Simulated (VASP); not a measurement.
# Ir in VASP: single point with PBE

Aim: the single point of Ir with PBE.

All numbers are computed with VASP 6.6.1; they aren't measurements. Logs are shortened: lines on timing, memory, paths and dates and some standing lists are left out, and cuts for length are marked.

### 1 Starting point

The cell holds a slab with vacuum, 1 atom: a = 2.791 Å, b = 2.791 Å, c = 14.000 Å, α = 90.00°, β = 90.00°, γ = 120.00°.

The cell was built by a generator and needn't be a form met in nature.

### 2 Single point, PBE

Contents of INCAR:

```
SYSTEM = Ir
PREC     = Accurate       ! precision mode
ENCUT    = 520            ! plane-wave cutoff, eV
EDIFF    = 1E-6           ! SCF threshold, eV
ISMEAR   = -1             ! smearing method
SIGMA    = 0.05           ! smearing width, eV
LREAL    = .FALSE.        ! projectors in reciprocal space
LASPH    = .TRUE.         ! aspherical terms in the spheres
NELM     = 100            ! most SCF steps
ALGO     = Normal         ! electronic algorithm
ISIF     = 2              ! what is computed and relaxed
LWAVE    = .FALSE.        ! write WAVECAR
LCHARG   = .FALSE.        ! write CHGCAR
GGA      = PE             ! functional
NBANDS   = 10             ! bands
```

Contents of KPOINTS:

```
Automatic mesh
0
G
  26 26 1
  0 0 0
```

Contents of POSCAR:

```
Ir
1.0
    2.7914065200      0.0000000000      0.0000000000
   -1.3957032600      2.4174288200      0.0000000000
    0.0000000000      0.0000000000     14.0000000000
Ir
1
Direct
    0.0000000000      0.0000000000      0.5000000000
```

Potentials or basis: VASP PAW PBE potentials, release 64 (Ir).

Command:

```sh
cat potpaw_PBE.64/Ir/POTCAR > POTCAR
mpirun -np 1 vasp_std > vasp.out
```

OUTCAR:

```text
SYSTEM = Ir
   PREC = Accurate
   ENCUT = 520
   EDIFF = 1E-6
   ISMEAR = -1
   LREAL = .FALSE.
   LASPH = .TRUE.
   NELM = 100
   ISIF = 2
   GGA = PE

 ion  position               nearest neighbor table
   1  0.000  0.000  0.500-

  LATTYP: Found a hexagonal cell.
 ALAT       =     2.7914065200
 C/A-ratio  =     5.0153927419

  Lattice vectors:

 A1 = (   2.7914065200,   0.0000000000,   0.0000000000)
 A2 = (  -1.3957032600,   2.4174288200,   0.0000000000)
 A3 = (   0.0000000000,   0.0000000000,  14.0000000000)

Analysis of symmetry for initial positions (statically):
=====================================================================
 Subroutine PRICEL returns:
 Original cell was already a primitive cell.

 Routine SETGRP: Setting up the symmetry group for a
 hexagonal supercell.

 Subroutine GETGRP returns: Found 24 space group operations
 (whereof 24 operations were pure point group operations)
 out of a pool of 24 trial point group operations.

The static configuration has the point symmetry D_6h.

Analysis of symmetry for dynamics (positions and initial velocities):
=====================================================================
 Subroutine PRICEL returns:
 Original cell was already a primitive cell.

 Routine SETGRP: Setting up the symmetry group for a
 hexagonal supercell.

 Subroutine GETGRP returns: Found 24 space group operations
 (whereof 24 operations were pure point group operations)
 out of a pool of 24 trial point group operations.

The dynamic configuration has the point symmetry D_6h.

 Subroutine INISYM returns: Found 24 space group operations
 (whereof 24 operations are pure point group operations),
 and found     1 'primitive' translations

----------------------------------------------------------------------------------------

                                     Primitive cell

  volume of cell :      94.4724

  direct lattice vectors                    reciprocal lattice vectors
     2.791406520  0.000000000  0.000000000     0.358242339  0.206831323  0.000000000
    -1.395703260  2.417428820  0.000000000     0.000000000  0.413662645  0.000000000
     0.000000000  0.000000000 14.000000000     0.000000000  0.000000000  0.071428571

  length of vectors
     2.791406520  2.791406400 14.000000000     0.413662627  0.413662645  0.071428571

  position of ions in fractional coordinates (direct lattice)
     0.000000000  0.000000000  0.500000000

  ion indices of the primitive-cell ions
   primitive index   ion index
                 1           1

----------------------------------------------------------------------------------------

 KPOINTS: Automatic mesh

Automatic generation of k-mesh.
 Grid dimensions read from file:
 generate k-points for:   26   26    1

 Generating k-lattice:

  Cartesian coordinates                     Fractional coordinates (reciprocal lattice)
     0.013778551  0.007955051  0.000000000     0.038461538  0.000000000  0.000000000
     0.000000000  0.015910102  0.000000000     0.000000000  0.038461538  0.000000000
     0.000000000  0.000000000  0.071428571     0.000000000  0.000000000  1.000000000

  Length of vectors
     0.015910101  0.015910102  0.071428571

  Shift w.r.t. Gamma in fractional coordinates (k-lattice)
     0.000000000  0.000000000  0.000000000

 Subroutine IBZKPT returns following result:
 ===========================================

 Found     70 irreducible k-points:

 Following reciprocal coordinates:
            Coordinates               Weight
  0.000000  0.000000  0.000000      1.000000
  0.038462  0.000000  0.000000      6.000000
  0.076923  0.000000  0.000000      6.000000
  0.115385 -0.000000  0.000000      6.000000
  0.153846  0.000000  0.000000      6.000000
  0.192308  0.000000  0.000000      6.000000
[... 16 lines left out ...]
  0.346154  0.038462  0.000000     12.000000
  0.384615  0.038462  0.000000     12.000000
 [... further k-points ...]
   k-points           NKPTS =     70   k-points in BZ     NKDIM =     70   number of bands    NBANDS=     10
   number of dos      NEDOS =    301   number of ions     NIONS =      1
   total plane-waves  NPLWV =  62208
   dimension x,y,z NGX =    24 NGY =   24 NGZ =  108
   dimension x,y,z NGXF=    48 NGYF=   48 NGZF=  216
   ions per type =               1
   NGX,Y,Z   is equivalent  to a cutoff of  14.29, 14.29, 12.82 a.u.
   NGXF,Y,Z  is equivalent  to a cutoff of  28.59, 28.59, 25.65 a.u.
 SYSTEM =  Ir
   PREC   = accura    normal or accurate (medium, high low for compatibility)
   ISTART =      0    job   : 0-new  1-cont  2-samecut
   ICHARG =      2    charge: 1-file 2-atom 10-const
   ISPIN  =      1    spin polarized calculation?
   LNONCOLLINEAR =      F non collinear calculations
   LSORBIT =      F    spin-orbit coupling
   LASPH  =      T    aspherical Exc in radial PAW
   ENCUT  =  520.0 eV  38.22 Ry    6.18 a.u.   5.19  5.19 26.03*2*pi/ulx,y,z
   NELM   =    100;   NELMIN=  2; NELMDL= -5     # of ELM steps
   EDIFF  = 0.1E-05   stopping-criterion for ELM
   LREAL  =      F    real-space projection
   EDIFFG = 0.1E-04   stopping-criterion for IOM
   NSW    =      0    number of steps for IOM
   IBRION =     -1    ionic relax: 0-MD 1-quasi-New 2-CG
   NFREE  =      0    steps in history (QN), initial steepest desc. (CG)
   ISIF   =      2    stress and relaxation
   ISYM   =      2    0-nonsym 1-usesym 2-fastsym
   POTIM  = 0.5000    time-step for ionic-motion
   TEBEG  =    0.0;   TEEND  =   0.0 temperature during run
   PSTRESS=    0.0 pullay stress
   NELECT =       9.0000    total number of electrons
   NUPDOWN=      -1.0000    fix difference up-down
   EMIN   =  10.00;   EMAX   =-10.00  energy-range for DOS
   EFERMI =   0.00;   METHOD = LEGACY
   ISMEAR =    -1;   SIGMA  =   0.05  broadening in eV -4-tet -1-fermi 0-gaus
   EFERMI_NEDOS =   21; number of points for ismear=-14 and -15
   IALGO  =     38    algorithm
   IMIX   =      4    mixing-type and parameters
     AMIX     =   0.40;   BMIX     =  1.00
     AMIX_MAG =   1.60;   BMIX_MAG =  1.00
  volume/ion in A,a.u.               =      94.47       637.53
  Fermi-wavevector in a.u.,A,eV,Ry     =   0.747689  1.412926  7.606176  0.559038
  Thomas-Fermi vector in A             =   1.843802
   LORBIT       =      0    0 simple, 1 ext, 2 COOP (PROOUT), +10 PAW based schemes
   GGA     = PE    functional components
   LHFCALC =     F    Hartree Fock is set to
   AEXX    =    0.0000 exact exchange contribution
   IVDW    =     0    specifies the selected vdW correction
   LEPSILON=     F    determine dielectric tensor
   LRPA    =     F    only Hartree local field effects (RPA)
 non-spin polarized calculation
  energy-cutoff  :      520.00
  volume of cell :       94.47
 maximum number of plane-waves:      2567
 NGX is ok and might be reduce to    24
   NGX = 11   NGY = 11   NGZ = 53

 number of electron       9.0000000 magnetization

 Free energy of the ion-electron system (eV)
  ---------------------------------------------------
  ext. energy  EPLUGINS =         0.00000000
  ---------------------------------------------------
  free energy    TOTEN  =        -6.61070350 eV

  energy without entropy =       -6.57453476  energy(sigma->0) =       -6.59261913

 E-fermi :  -4.0371     XC(G=0):  -3.4689

 val. band max:       -4.0445864782   @ k =   0.3462   0.3077   0.0000
 cond. band min:      -4.0356273523   @ k =   0.1923   0.1538   0.0000
 fundamental gap:      0.0089591259
 Fermi energy:        -4.0370779379

 k-point     1 :       0.0000    0.0000    0.0000
  band No.  band energies     occupation
      1     -10.4622      2.00000
      2      -5.9872      2.00000
      3      -5.9872      2.00000
      4      -5.5242      2.00000
      5      -3.3323      0.00000
      6      -3.3323      0.00000
      7      -2.0635      0.00000
      8       2.0614      0.00000
      9       2.9975      0.00000
     10       3.7150      0.00000

 k-point     2 :       0.0385    0.0000    0.0000
  band No.  band energies     occupation
      1     -10.4025      2.00000
      2      -6.0191      2.00000
      3      -5.9454      2.00000
      4      -5.5064      2.00000
      5      -3.5039      0.00005
      6      -3.3429      0.00000
      7      -1.8822      0.00000
      8       2.0976      0.00000
      9       3.0435      0.00000
     10       3.7501      0.00000

 k-point     3 :       0.0769    0.0000    0.0000
  band No.  band energies     occupation
      1     -10.2261      2.00000
      2      -6.1084      2.00000
      3      -5.8207      2.00000
      4      -5.4537      2.00000
      5      -3.8677      0.06540
      6      -3.3738      0.00000
      7      -1.4874      0.00000
      8       2.2063      0.00000
      9       3.1802      0.00000
     10       3.8557      0.00000

 k-point     4 :       0.1154   -0.0000    0.0000
  band No.  band energies     occupation
      1      -9.9426      2.00000
      2      -6.2364      2.00000
      3      -5.6164      2.00000
      4      -5.3678      2.00000
      5      -4.2807      1.98479
      6      -3.4231      0.00001
      7      -1.0171      0.00000
      8       2.3874      0.00000
      9       3.4044      0.00000
     10       4.0317      0.00000
[... 222 lines left out ...]
 k-point    22 :       0.3077    0.0385    0.0000
  band No.  band energies     occupation
      1      -8.4907      2.00000
      2      -6.1910      2.00000
      3      -5.1906      2.00000
      4      -4.5047      1.99983
      5      -3.8727      0.07197
      6      -3.3222      0.00000
      7       2.1069      0.00000
      8       4.6969      0.00000
      9       5.9912      0.00000
     10       6.2885      0.00000

 k-point    23 :       0.3462    0.0385    0.0000
  band No.  band energies     occupation
      1      -8.5720      2.00000
      2      -6.4017      2.00000
      3      -4.5019      1.99982
      4      -4.2096      1.93851
      5      -3.9411      0.25600
      6      -2.8088      0.00000
      7       2.7358      0.00000
      8       5.3404      0.00000
      9       6.3654      0.00000
     10       6.6306      0.00000

 k-point    24 :       0.3846    0.0385    0.0000
  band No.  band energies     occupation
      1      -8.6618      2.00000
      2      -6.5623      2.00000
      3      -4.2872      1.98665
      4      -3.9957      0.60836
      5      -3.4772      0.00003
      6      -2.2599      0.00000
      7       3.3546      0.00000
      8       4.9617      0.00000
      9       6.0761      0.00000
     10       7.2482      0.00000

 [... further k-points ...]
[... 5 lines left out ...]
  --------------------------------------------------------------------------------------
  -------------------------------------------------------------------------------------
  Total       -5.9758064     -5.9758057     -0.0086280      0.0000000     -0.0000000      0.0000000
  in kB     -101.3449895   -101.3449778     -0.1463235      0.0000000     -0.0000000      0.0000000
  external PRESSURE =     -67.6120969 kB  Pullay stress =       0.0000000 kB

 VOLUME and BASIS-vectors are now :
 -----------------------------------------------------------------------------
  energy-cutoff  :      520.00
  volume of cell :       94.47
      direct lattice vectors                 reciprocal lattice vectors
     2.791406520  0.000000000  0.000000000     0.358242339  0.206831323  0.000000000
    -1.395703260  2.417428820  0.000000000     0.000000000  0.413662645  0.000000000
     0.000000000  0.000000000 14.000000000     0.000000000  0.000000000  0.071428571

 POSITION                                       TOTAL-FORCE (eV/Angst)
 -----------------------------------------------------------------------------------
      0.00000      0.00000      7.00000         0.000000      0.000000      0.000000
 -----------------------------------------------------------------------------------
    total drift:                                0.000000     -0.000000      0.000000

  FREE ENERGIE OF THE ION-ELECTRON SYSTEM (eV)
  ---------------------------------------------------
  free  energy   TOTEN  =        -6.6107034976 eV

  energy  without entropy=       -6.5745347615  energy(sigma->0) =       -6.59261913
```

Run time: 48 s. Hardware: 1 thread of Intel Xeon Platinum 8488C (Sapphire Rapids), shared host; peak memory 0.23 GiB.

What came out:

- Free energy: -6.6107 eV
- Band gap on the k mesh: none (metal or under the smearing width)

Levels at points of the mesh, in eV from the Fermi level:
```csv
k point,band 1,band 2,band 3,band 4,band 5,band 6,band 7,band 8,band 9,band 10
"(0.00, 0.00, 0.00)",-6.43,-1.95,-1.95,-1.49,0.70,0.70,1.97,6.10,7.03,7.75
"(0.50, 0.00, 0.00)",-4.79,-2.71,-0.10,0.02,1.84,2.70,6.83,8.30,11.56,11.92
```

The run has no spin-orbit coupling, so splittings on Ir are missing.
